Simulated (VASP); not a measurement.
An input for the unnamed code (written as the equivalent of a VASP run, and not itself run):

Unnamed-code input:
```yaml
crystal:
  lattice:
    - [-0.0396596, 1.9829815, 1.9829815]
    - [1.9433219, 0.0000000, 1.9433219]
    - [1.9829815, 1.9829815, -0.0396596]
  atoms:
    - { symbol: Pt, position: [0.0000000, 0.0000000, 0.0000000] }
kpoints:
  mp_grid: { grid: [14, 14, 14] }
hamiltonian:
  xc: pbe
  pseudopotentials: { kind: paw }
scf:
  occupations: { method: methfessel_paxton, width: 0.1 }
  max_iter: 100
output: { forces: true, stress: true, eigenvalues: true }
```

Problem. Translate this input to VASP (INCAR, KPOINTS, POSCAR, choice of POTCAR).

Solution. Several could match; the one computed here: 
File POSCAR:
```
Pt
1
   -0.0396596305     1.9829815258     1.9829815258
    1.9433218953     0.0000000000     1.9433218953
    1.9829815258     1.9829815258    -0.0396596305
Pt
1
Direct
  0.0000000000   0.0000000000   0.0000000000
```

KPOINTS:
```
Regular mesh
0
G
  14 14 14
```

**INCAR**
```
ALGO  =  Normal
EDIFF  =  1E-7
ENCUT  =  480
GGA  =  PE
ISIF  =  2
ISMEAR  =  1
LASPH  =  .TRUE.
LCHARG  =  .FALSE.
LMAXMIX  =  6
LREAL  =  .FALSE.
LWAVE  =  .FALSE.
NELM  =  100
PREC  =  Accurate
SIGMA  =  0.1
SYSTEM  =  Pt
```

POTCAR, in this order: Pt (PBE.64 set). Program: vasp_std.

Limits of the translation: each code has its own PAW files, so the cut-off isn't converted (ENCUT is set for VASP's; basis.ecutwfc is left out, and the unnamed code then takes the one that its files recommend); the unnamed code stops its SCF on the density residual and VASP on the energy change (EDIFF).

The compound is Pt in the fcc structure. This cell was strained or had an atom moved on purpose.
